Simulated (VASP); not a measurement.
# CrGe2N4 monolayer in VASP

How does CrGe2N4 monolayer behave as a surface?

Main program and level: VASP 6.6.1; PBE with D3(BJ), spin-polarised from a ferromagnetic start (one magnetic atom a cell); plane waves and PAW (N, Ge, Cr).

Report form: the programs' logs are mostly left out.

## Step 1: The starting structure

The cell holds 7 atoms: 4 N, 2 Ge and 1 Cr. Cell: a = 3.020 Å, b = 3.020 Å, c = 24.856 Å, α = 90.0°, β = 90.0°, γ = 120.0°. Vacuum lies along c.

Coordinates:

```cif
data_structure
_symmetry_space_group_name_H-M 'P 1'
_symmetry_Int_Tables_number 1
_cell_length_a 3.0200
_cell_length_b 3.0200
_cell_length_c 24.8555
_cell_angle_alpha 90.000
_cell_angle_beta 90.000
_cell_angle_gamma 120.000
_cell_volume 196.32
loop_
_atom_site_label
_atom_site_type_symbol
_atom_site_fract_x
_atom_site_fract_y
_atom_site_fract_z
_atom_site_occupancy
N1 N 0.00000 0.00000 0.36209 1
N2 N 0.33333 0.66667 0.45977 1
N3 N 0.33333 0.66667 0.54023 1
N4 N 0.00000 0.00000 0.63791 1
Ge5 Ge 0.33333 0.66667 0.38574 1
Ge6 Ge 0.33333 0.66667 0.61426 1
Cr7 Cr 0.00000 0.00000 0.50000 1
```

## Step 2: Surface relaxation

The sheet's cell relaxes in its plane with the atoms, while the vacuum is kept.

INCAR reads:

```
SYSTEM = CrGe2N4
PREC = Normal
ENCUT = 520
EDIFF = 1E-05
NELM = 120
ISMEAR = -1
SIGMA = 0.05
LREAL = .FALSE.
ALGO = Fast
GGA = PE
IVDW = 12
NBANDS = 27
ISPIN = 2
MAGMOM = 0 0 0 0 0 0 3
LMAXMIX = 4
LORBIT = 11
LWAVE = .FALSE.
LCHARG = .FALSE.
KPAR = 2
IBRION = 2
NSW = 40
ISIF = 3
EDIFFG = -0.02
POTIM = 0.4
IDIPOL = 3
LDIPOL = .TRUE.
DIPOL = 0.5 0.5 0.5
LATTICE_CONSTRAINTS = .TRUE. .TRUE. .FALSE.
```

POSCAR reads:

```
CrGe2N4
1.0
    3.0200000000      0.0000000000      0.0000000000
   -1.5100000000      2.6153967194      0.0000000000
    0.0000000000      0.0000000000     24.8555282501
N Ge Cr
4 2 1
Direct
    0.0000000000      0.0000000000      0.3620924854
    0.3333333333      0.6666666667      0.4597675016
    0.3333333333      0.6666666667      0.5402324984
    0.0000000000      0.0000000000      0.6379075146
    0.3333333333      0.6666666667      0.3857397046
    0.3333333333      0.6666666667      0.6142602954
    0.0000000000      0.0000000000      0.5000000000
```

KPOINTS reads:

```
Automatic mesh
0
Gamma
12 12 1
0 0 0
```

The projector-augmented-wave data sets are N, Ge and Cr (PBE family, release 64).

Started as:

```console
$ mpirun -np 2 vasp_std
```

Run time: 5.7 min. Hardware: 2 MPI ranks of Intel Xeon 6975P-C (Granite Rapids), shared host; peak memory 0.71 GiB; 11 min of CPU time.

The moments of the start collapse, so the state is non-magnetic; other starts or orders were not tried. The gap is read on the k-mesh alone, so it is an upper bound where the band edges lie off the mesh. LASPH is off, so gradient terms of the non-spherical density inside the spheres are left out; for open d or f shells this can shift gaps and moments. The data sets Ge and Cr keep the semicore shell frozen, which is cheaper and a little less accurate. The run keeps the 12 symmetry operations of its start, so it cannot find a distortion of lower symmetry.

The steps of the relaxation:

| step | energy less that of the first step (eV) | largest force (eV/Å) | pressure (GPa) | volume (Å³) |
| --- | --- | --- | --- | --- |
| 1 | 0.0000 | 1.4897 | 2.93 | 196.32 |
| 2 | -0.2096 | 1.1450 | 3.36 | 193.07 |
| 3 | -0.2324 | 1.3225 | 3.64 | 191.82 |
| 4 | -0.3672 | 1.1900 | 3.26 | 190.44 |
| 5 | -0.4493 | 1.3373 | 2.89 | 188.07 |
| 6 | -0.5455 | 0.8238 | 1.12 | 189.25 |
| 7 | -0.5870 | 0.3448 | -0.99 | 190.77 |
| 8 | -0.5871 | 0.3611 | -0.95 | 190.72 |
| 9 | -0.5976 | 0.1811 | -0.53 | 189.62 |
| 10 | -0.6016 | 0.1833 | 0.01 | 188.13 |
| 11 | -0.6018 | 0.1660 | -0.04 | 188.41 |
| 12 | -0.6018 | 0.1647 | -0.06 | 188.47 |
| 13 | -0.6025 | 0.0372 | -0.05 | 188.34 |
| 14 | -0.6025 | 0.0479 | -0.05 | 188.32 |
| 15 | -0.6026 | 0.0182 | -0.01 | 188.33 |

| cell as run | before | after | change |
| --- | --- | --- | --- |
| a (Å) | 3.020 | 2.958 | -2.1 % |
| b (Å) | 3.020 | 2.958 | -2.1 % |

The atoms that moved most (Å, along periodic axes as changes of fractional coordinates times the final cell, across vacuum about the mean position):

| atom | dx | dy | dz | length |
| --- | --- | --- | --- | --- |
| N4 | 0.000 | 0.000 | 0.285 | 0.285 |
| N1 | 0.000 | 0.000 | -0.285 | 0.285 |
| Ge5 | 0.000 | 0.000 | -0.176 | 0.176 |
| Ge6 | 0.000 | 0.000 | 0.176 | 0.176 |
| N2 | 0.000 | 0.000 | -0.119 | 0.119 |
| N3 | 0.000 | 0.000 | 0.119 | 0.119 |

Final coordinates:

```xyz
7
Lattice="2.9579 0.0000 0.0000 -1.4789 2.5616 0.0000 0.0000 0.0000 24.8555" Properties=species:S:1:pos:R:3
N     0.0000    0.0000    8.7148
N     0.0000    1.7077   11.3090
N     0.0000    1.7077   13.5465
N     0.0000    0.0000   16.1407
Ge    0.0000    1.7077    9.4122
Ge    0.0000    1.7077   15.4433
Cr    0.0000    0.0000   12.4278
```

Numbers from this step:

```
electronic cycles                               : 164
electrons                                       : 34
free energy (TOTEN)                             : -53.2333 eV
energy at zero smearing                         : -53.2318 eV
Fermi energy                                    : -1.133 eV
labelled metallic, from the levels on this mesh : no
dipole moment                                   : 0, 0, 0 e·Å
gap on the k-mesh                               : 0.1826 eV
least direct gap on the k-mesh                  : 0.917 eV
```

The spin moment in the PAW sphere vanishes on all atoms.

The run ended after 15 ionic steps, 0.603 eV below its first step, once forces and stress met EDIFFG = -0.02.

Only the dipole across the slab is computed (IDIPOL = 3); zeros along the plane are no results.

## Step 3: Potential and states of the slab

A static run writes the electrostatic potential without exchange and correlation (LVHAR), which is flat in the vacuum and gives the level to count from. The dipole correction cancels the field that unlike faces would set up across the vacuum.

INCAR reads:

```
SYSTEM = CrGe2N4
PREC = Normal
ENCUT = 520
EDIFF = 1E-06
NELM = 120
ISMEAR = -1
SIGMA = 0.05
LREAL = .FALSE.
ALGO = Fast
GGA = PE
IVDW = 12
NBANDS = 38
ISPIN = 2
MAGMOM = 0 0 0 0 0 0 3
LMAXMIX = 4
LORBIT = 11
LWAVE = .FALSE.
LCHARG = .TRUE.
IDIPOL = 3
LDIPOL = .TRUE.
DIPOL = 0.5 0.5 0.5
LVHAR = .TRUE.
LVACPOTAV = .TRUE.
LELF = .TRUE.
NEDOS = 1500
```

POSCAR reads:

```
CrGe2N4
1.0
    2.9578816969      0.0000000000      0.0000000000
   -1.4789408485      2.5616006909      0.0000000000
    0.0000000000      0.0000000000     24.8555282501
N Ge Cr
4 2 1
Direct
    0.0000000000      0.0000000000      0.3506187778
    0.3333333333      0.6666666667      0.4549913073
    0.3333333333      0.6666666667      0.5450086927
    0.0000000000      0.0000000000      0.6493812222
    0.3333333333      0.6666666667      0.3786775377
    0.3333333333      0.6666666667      0.6213224623
    0.0000000000      0.0000000000      0.5000000000
```

KPOINTS is that of step 2.

KPOINTS_OPT reads:

```
Line mode
14
Line-mode
Reciprocal
  0.00000000   0.00000000   0.00000000 GAMMA
  0.50000000   0.00000000   0.00000000 M

  0.50000000   0.00000000   0.00000000 M
  0.33333333   0.33333333   0.00000000 K

  0.33333333   0.33333333   0.00000000 K
  0.00000000   0.00000000   0.00000000 GAMMA
```

Started as:

```console
$ mpirun -np 2 vasp_std
```

Elapsed: 1.9 min, on 2 MPI ranks; peak memory 0.64 GiB.

With spin, VASP writes an ELF for each channel.

This step gave:

```
electronic cycles                                 : 33
free energy (TOTEN)                               : -53.2322 eV
energy at zero smearing                           : -53.2306 eV
Fermi energy                                      : -1.134 eV
least gap on mesh and path                        : 0.1728 eV
least direct gap on mesh and path                 : 0.9174 eV
vacuum levels                                     : 4.722, 4.722 eV
ionisation potentials of the upper and lower face : 5.963, 5.963 eV
electron affinities of the upper and lower face   : 5.790, 5.790 eV
```

Both spin channels agree. The electronic bands at the labelled points (eV, zero at the valence-band top; v1 is the highest filled band, c1 the lowest empty one):

| point | v4 | v3 | v2 | v1 | c1 | c2 | c3 | c4 |
| --- | --- | --- | --- | --- | --- | --- | --- | --- |
| Γ | -2.09 | -2.09 | -1.45 | -0.01 | 1.87 | 1.87 | 2.16 | 2.16 |
| 0.54 of the way | -2.87 | -2.84 | -1.71 | -0.70 | 1.34 | 1.41 | 1.68 | 2.63 |
| M | -2.51 | -2.37 | -2.23 | -0.88 | 0.76 | 0.81 | 2.20 | 3.03 |
| 0.54 of the way | -2.99 | -2.33 | -2.01 | -0.86 | 0.42 | 1.15 | 2.10 | 2.64 |
| K | -3.41 | -2.23 | -1.76 | -0.74 | 0.17 | 1.38 | 2.11 | 2.37 |
| 0.46 of the way | -2.70 | -2.48 | -1.82 | -0.86 | 1.12 | 1.33 | 1.63 | 2.79 |
| Γ | -2.09 | -2.09 | -1.45 | -0.01 | 1.87 | 1.87 | 2.16 | 2.16 |

Of the projections kept (N, Ge, Cr), the largest for each band there; the rest of the weight can lie on other orbitals:

| point | v4 | v3 | v2 | v1 | c1 | c2 | c3 | c4 |
| --- | --- | --- | --- | --- | --- | --- | --- | --- |
| Γ | N 0.51 | N 0.51 | N 0.83 | Cr 0.76 | Cr 0.60 | Cr 0.60 | Cr 0.57 | Cr 0.57 |
| M | N 0.82 | N 0.74 | N 0.67 | Cr 0.90 | Cr 0.92 | Cr 0.93 | Cr 0.66 | Ge 0.66 |
| K | N 0.50 | N 0.84 | N 0.86 | Cr 0.92 | Cr 0.96 | Cr 0.88 | Cr 0.75 | Cr 0.70 |
| Γ | N 0.51 | N 0.51 | N 0.83 | Cr 0.76 | Cr 0.60 | Cr 0.60 | Cr 0.57 | Cr 0.57 |

The density of states has structure finer than the step of the table below, so its rows give means over 0.5 eV, whole bins alone (the curve runs from -12.0 to 8.09 eV). Peaks (eV: height): total -4.70: 5.20, -2.56: 6.79, -0.91: 5.62, 1.16: 4.95; N s -8.20: 0.295, -5.98: 0.269, 2.02: 0.234, 3.94: 0.272; N p -4.70: 2.09, -4.05: 1.77, -3.70: 1.94, -2.56: 3.20; Ge s -9.55: 1.01, -9.12: 0.950, -8.70: 0.635, 5.51: 0.682; Ge p -6.41: 0.826, -5.48: 0.442, -5.13: 0.480, -4.55: 0.712.

Means over bins of 0.071 eV. The density of states by energy, zero at the valence-band top; means over each step; 7 of 9 lines; values in states/eV/cell:

| energy (eV) | total | N s | N p | Ge s | Ge p | Ge d | Cr s |
| --- | --- | --- | --- | --- | --- | --- | --- |
| -11.0 | 0 | 0 | 0 | 0 | 0 | 0 | 0 |
| -10.5 | 0.00536 | 9.1e-5 | 0.00133 | 0.00198 | 3.4e-4 | 0 | 2.8e-5 |
| -10.0 | 0.612 | 0.0181 | 0.155 | 0.229 | 0.0429 | 0.00337 | 0.00353 |
| -9.5 | 1.71 | 0.0844 | 0.435 | 0.634 | 0.118 | 0.0131 | 0.00477 |
| -9.0 | 1.49 | 0.108 | 0.380 | 0.513 | 0.109 | 0.0190 | 0.00524 |
| -8.5 | 1.19 | 0.109 | 0.318 | 0.285 | 0.0990 | 0.0203 | 0.0297 |
| -8.0 | 1.47 | 0.146 | 0.403 | 0.280 | 0.125 | 0.0254 | 0.0450 |
| -7.5 | 0.457 | 0.0430 | 0.130 | 0.0863 | 0.0667 | 0.0128 | 8.3e-5 |
| -7.0 | 0.898 | 0.0380 | 0.282 | 0.0769 | 0.201 | 0.0168 | 5.7e-4 |
| -6.5 | 2.63 | 0.0710 | 0.945 | 0.103 | 0.455 | 0.0417 | 0.00801 |
| -6.0 | 3.01 | 0.158 | 1.03 | 0.161 | 0.411 | 0.0465 | 0.0720 |
| -5.5 | 2.77 | 0.0737 | 1.01 | 0.0677 | 0.359 | 0.0500 | 0.103 |
| -5.0 | 3.96 | 0.0957 | 1.47 | 0.0362 | 0.411 | 0.0711 | 0.173 |
| -4.5 | 3.85 | 0.0432 | 1.61 | 0.0397 | 0.600 | 0.0958 | 0.0759 |
| -4.0 | 3.48 | 0.0470 | 1.44 | 0.0307 | 0.400 | 0.0831 | 0.0276 |
| -3.5 | 3.80 | 0.0529 | 1.60 | 0.0305 | 0.262 | 0.0966 | 0.0144 |
| -3.0 | 6.33 | 0.115 | 2.85 | 0.0519 | 0.366 | 0.187 | 0.0172 |
| -2.5 | 6.15 | 0.0995 | 2.92 | 0.0253 | 0.212 | 0.147 | 0.0329 |
| -2.0 | 2.91 | 0.0597 | 1.47 | 0.00532 | 0.114 | 0.0765 | 0.00686 |
| -1.5 | 1.17 | 0.0118 | 0.671 | 0.00207 | 0.0575 | 0.0579 | 3.8e-6 |
| -1.0 | 2.71 | 0.00372 | 0.212 | 0.00944 | 0.0289 | 0.0135 | 0.0117 |
| -0.5 | 0.989 | 0.00153 | 0.0751 | 0.00441 | 0.0136 | 0.00637 | 0.00920 |
| 0.0 | 0.550 | 0.00187 | 0.0566 | 0.00611 | 0.00748 | 0.00615 | 0.00819 |
| 0.5 | 1.33 | 4.4e-4 | 0.0810 | 0.00129 | 0.00227 | 0.00138 | 0.0171 |
| 1.0 | 3.35 | 0.0332 | 0.348 | 0.0171 | 0.0371 | 0.0203 | 0.0148 |
| 1.5 | 4.03 | 0.138 | 0.699 | 0.0333 | 0.0659 | 0.0345 | 0.00360 |
| 2.0 | 3.42 | 0.187 | 0.606 | 0.0580 | 0.0659 | 0.0359 | 0.00105 |
| 2.5 | 2.02 | 0.0394 | 0.479 | 0.0236 | 0.0301 | 0.0479 | 6.9e-4 |
| 3.0 | 2.29 | 0.0819 | 0.549 | 0.0691 | 0.0681 | 0.0727 | 0.00630 |
| 3.5 | 1.34 | 0.122 | 0.243 | 0.107 | 0.157 | 0.106 | 0.0135 |
| 4.0 | 2.32 | 0.192 | 0.522 | 0.168 | 0.264 | 0.158 | 0.00793 |
| 4.5 | 2.79 | 0.157 | 0.766 | 0.242 | 0.246 | 0.197 | 0.0127 |
| 5.0 | 2.03 | 0.0965 | 0.603 | 0.261 | 0.173 | 0.126 | 0.00994 |
| 5.5 | 2.95 | 0.0790 | 0.907 | 0.483 | 0.202 | 0.162 | 0.0151 |
| 6.0 | 2.99 | 0.0602 | 0.750 | 0.430 | 0.203 | 0.119 | 0.0153 |
| 6.5 | 2.54 | 0.0601 | 0.469 | 0.258 | 0.202 | 0.0953 | 0.0193 |
| 7.0 | 1.63 | 0.0384 | 0.119 | 0.0459 | 0.138 | 0.0453 | 0.00444 |
| 7.5 | 2.82 | 0.108 | 0.180 | 0.0406 | 0.300 | 0.0892 | 0.0361 |

Zero at the Fermi level. The planar average of the electrostatic potential by height:

| height (Å) | planar average of the electrostatic potential (eV) |
| --- | --- |
| 0 | 5.86 |
| 1 | 5.86 |
| 2 | 5.86 |
| 3 | 5.86 |
| 4 | 5.86 |
| 5 | 5.86 |
| 6 | 5.85 |
| 7 | 5.75 |
| 8 | 2.85 |
| 9 | -16.4 |
| 10 | -7.78 |
| 11 | -3.93 |
| 12 | -7.42 |
| 13 | -6.80 |
| 14 | -1.60 |
| 15 | -9.95 |
| 16 | -15.8 |
| 17 | 3.98 |
| 18 | 5.79 |
| 19 | 5.86 |
| 20 | 5.86 |
| 21 | 5.86 |
| 22 | 5.86 |
| 23 | 5.86 |
| 24 | 5.86 |

Density of states in the PAW spheres, an atom over height of the layer and energy from the Fermi level.

Ten even steps from '_' (0.00 states/eV) to '@' (1.94 states/eV), each cell a mean:
```
______**______
______::______
______::______
______@@______
______##______
______________
..__......__..
--__::==::__--
--..==**==..--
--..==**==..--
::__::==::__::
....::==::....
::....::....::
::....::....::
....::--::....
......::......
..............
..............
..............
______________
______________
______________
```
Columns: height of the layer (Å) from 8.7 to 16.1 (not evenly spaced); rows upwards: energy from the Fermi level (eV) from -7.9 to 0.5.

Valence density in the ca plane at fractional y = 0.667, with atoms of N and Ge within 0.2 Å of it. It is the smooth field of the valence electrons, not physical close to the nuclei.

Values in e/Å³, 5 rows by 16 columns, each cell a mean:
```
0.0 0.0 0.0 0.0 0.3 0.5 0.1 0.2 0.3 0.2 0.1 0.2 0.5 0.1 0.0 0.0
0.0 0.0 0.0 0.0 0.2 0.5 0.2 0.4 0.3 0.4 0.3 0.3 0.4 0.1 0.0 0.0
0.0 0.0 0.0 0.0 0.1 0.2 0.5 2.2 0.8 1.7 1.4 0.3 0.3 0.0 0.0 0.0
0.0 0.0 0.0 0.0 0.1 0.1 0.5 2.8 1.0 2.2 1.8 0.2 0.2 0.0 0.0 0.0
0.0 0.0 0.0 0.0 0.2 0.4 0.3 0.7 0.4 0.7 0.5 0.3 0.4 0.1 0.0 0.0
```
Columns run along c (16.0 Å, from fractional 0.16 to 0.80 of the cell), rows up along a (3.0 Å). Atoms in or near the plane, at fractional coordinates: N at (0.45, 0.33), N at (0.55, 0.33), Ge at (0.38, 0.33), Ge at (0.62, 0.33).

ELF of up spins in the ca plane at fractional y = 0.667, with atoms of N and Ge within 0.2 Å of it. It is the smooth field of the valence electrons, not physical close to the nuclei.

Ten even steps from '0' (0.00) to '9' (0.84), each cell a mean:
```
00000000024577775211221111221113677765210000
00000000023577764201121111121013677764220000
00000000011357776334675213675335777642200000
00000000000135777678999327998766776410000000
00000000000024655899658428758986555310000000
00000000000024545899548428648996455310000000
00000000000125776779999427999876776310000000
00000000043356776435786214776435787531000000
```
Columns run along c (16.0 Å, from fractional 0.16 to 0.80 of the cell), rows up along a (3.0 Å). Atoms in or near the plane, at fractional coordinates: N at (0.45, 0.33), N at (0.55, 0.33), Ge at (0.38, 0.33), Ge at (0.62, 0.33).

Electrostatic potential energy in the ca plane at fractional y = 0.667, with atoms of N and Ge within 0.2 Å of it. With pseudopotentials it is smooth inside the atoms' cores, unlike the true potential.

Values in eV, 5 rows by 16 columns, each cell a mean:
```
  5   5   5   5   5   5   4   0  -4   0   0 -11  -2   1  -3  -2
  5   5   5   5   5   5   4  -1 -13  -3  -1  -7  -2  -1 -13  -4
  5   5   5   5   5   5   4  -9 -24 -17 -32  -4 -28 -16 -24 -16
  5   5   5   5   5   5   4 -12 -15 -21 -40  -5 -35 -22 -16 -18
  5   5   5   5   5   5   4  -3 -23  -6  -6  -5  -7  -4 -22  -7
```
Columns run along c (16.0 Å, from fractional 0.04 to 0.69 of the cell; values clipped at the 3rd and 97th percentile), rows up along a (3.0 Å). Atoms in or near the plane, at fractional coordinates: N at (0.45, 0.33), N at (0.55, 0.33), Ge at (0.38, 0.33), Ge at (0.62, 0.33).

The map of layer states is cut here 0.5 eV above the Fermi level, so it leaves out the states above that.

The vacuum level lies 5.96 eV above the highest filled level at the upper face; both faces agree, as the slab has next to no dipole.

The program found no field-free point at its default tolerance, but its printed level agrees with the flat part of the planar average.

## Step 4: The slab in a field, field -0.1

A field across the slab, with the atoms held, gives the electronic response: the dipole changes linearly with the field, and the energy has a linear term from the slab's own dipole and a quadratic one from its polarisability.

INCAR reads:

```
SYSTEM = CrGe2N4
PREC = Normal
ENCUT = 520
EDIFF = 1E-06
NELM = 120
ISMEAR = -1
SIGMA = 0.05
LREAL = .FALSE.
ALGO = Fast
GGA = PE
IVDW = 12
NBANDS = 27
ISPIN = 2
MAGMOM = 0 0 0 0 0 0 3
LMAXMIX = 4
LORBIT = 11
LWAVE = .FALSE.
LCHARG = .FALSE.
KPAR = 2
IDIPOL = 3
LDIPOL = .TRUE.
DIPOL = 0.5 0.5 0.5
EFIELD = -0.1
LVHAR = .TRUE.
```

POSCAR is that of step 3.

KPOINTS is that of step 3.

Started as:

```console
$ mpirun -np 2 vasp_std
```

Elapsed: 53 s, on 2 MPI ranks; peak memory 0.64 GiB.

This step gave:

```
electronic cycles              : 34
free energy (TOTEN)            : -53.2339 eV
energy at zero smearing        : -53.2324 eV
dipole moment                  : 0, 0, -0.03503 e·Å
gap on the k-mesh              : 0.1832 eV
least direct gap on the k-mesh : 0.9174 eV
```

Zero at the Fermi level. Planar average of the electrostatic potential against height:

| height (Å) | planar average of the electrostatic potential (eV) |
| --- | --- |
| 0.0 | 5.86 |
| 0.5 | 5.08 |
| 1.0 | 5.14 |
| 1.5 | 5.19 |
| 2.0 | 5.23 |
| 2.5 | 5.28 |
| 3.0 | 5.33 |
| 3.5 | 5.39 |
| 4.0 | 5.43 |
| 4.5 | 5.48 |
| 5.0 | 5.53 |
| 5.5 | 5.58 |
| 6.0 | 5.63 |
| 6.5 | 5.66 |
| 7.0 | 5.63 |
| 7.5 | 5.21 |
| 8.0 | 2.80 |
| 8.5 | -8.17 |
| 9.0 | -16.4 |
| 9.5 | -11.3 |
| 10.0 | -7.81 |
| 10.5 | 0.320 |
| 11.0 | -3.94 |
| 11.5 | -7.26 |
| 12.0 | -7.42 |
| 12.5 | -9.73 |
| 13.0 | -6.80 |
| 13.5 | -6.68 |
| 14.0 | -1.59 |
| 14.5 | -0.927 |
| 15.0 | -9.92 |
| 15.5 | -11.9 |
| 16.0 | -15.7 |
| 16.5 | -4.37 |
| 17.0 | 4.04 |
| 17.5 | 5.61 |
| 18.0 | 5.94 |
| 18.5 | 6.04 |
| 19.0 | 6.10 |
| 19.5 | 6.15 |
| 20.0 | 6.20 |
| 20.5 | 6.25 |
| 21.0 | 6.30 |
| 21.5 | 6.35 |
| 22.0 | 6.40 |
| 22.5 | 6.45 |
| 23.0 | 6.50 |
| 23.5 | 6.55 |
| 24.0 | 6.60 |
| 24.5 | 6.65 |

[end of part 1 of 2]

[Lines on the potential files, build, host, timing and source positions are cut from VASP's logs without a mark.]

[Logs are printed without paths, hosts, clocks, repeated set-up lines and the standing remarks that a program may print on its own settings, such as how far it seeks lower states.]

[Hosts, paths, dates, database ids (printed as entryN), source tags and the programs' standing remarks are cut or masked in the printed files.]

[In band tables of VASP the shares of atoms and orbitals are scaled to a sum of 1 inside the atoms' spheres.]

[Runs that stopped without an error message from VASP are left out.]

[VASP counts the dipole in electrons times Å, so a positive number points the physical dipole along −c.]
